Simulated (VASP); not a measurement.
A convergence study with VASP on K$_{2}$S (antifluorite): one setting is varied, all else stays as given below, so the limit is that of these other settings. The cell's lengths are 1 % over those of the tabulated start and one atom is moved, so it is off equilibrium.

```xyz
3
Lattice="0.0000 3.7420 3.7420 3.7420 0.0000 3.7420 3.7420 3.7420 0.0000" Properties=species:S:1:pos:R:3 pbc="T T T"
K      1.8710     1.8710     1.8710
K      5.6131     5.6131     5.6131
S      0.0606     0.0000     0.0000
```

These are PBE GGA, VASP's PBE PAW potentials (set 64) (plane waves; VASP) values and carry that method's errors. The tightest run used: 1000 eV cut-off, 6×6×6 Γ-centred mesh, Gaussian smearing of 0.050 eV, potentials K_sv S.

Gaps are read on the run's mesh, which can miss a band edge.

```json
[
 {"setting": "ENCUT = 150", "E (eV/atom)": "-3.0810", "pressure (GPa)": "-22.38", "gap on the mesh (eV)": "2.448", "plane waves": "447"},
 {"setting": "ENCUT = 200", "E (eV/atom)": "-3.1392", "pressure (GPa)": "-2.42", "gap on the mesh (eV)": "2.322", "plane waves": "692"},
 {"setting": "ENCUT = 250", "E (eV/atom)": "-3.1383", "pressure (GPa)": "-0.52", "gap on the mesh (eV)": "2.298", "plane waves": "960"},
 {"setting": "ENCUT = 300", "E (eV/atom)": "-3.1387", "pressure (GPa)": "-0.32", "gap on the mesh (eV)": "2.299", "plane waves": "1258"}
]
```

These are the cheaper rows. Estimate the results at ENCUT = 1000, and how far the last row shown lies from them.

```
quantity              tightest run  last row shown is off by
--------------------  ------------  ------------------------
E (eV/atom)                -3.1392                    0.0005
pressure (GPa)               -0.08                     -0.24
gap on the mesh (eV)         2.298                     0.001
```

Left out are rungs that failed or repeat a setting and relaxations that didn't move; long series are thinned to 24 rows.

The compound is K2S in the antifluorite structure. The cell was not relaxed at this level, it is distorted from the ideal structure.
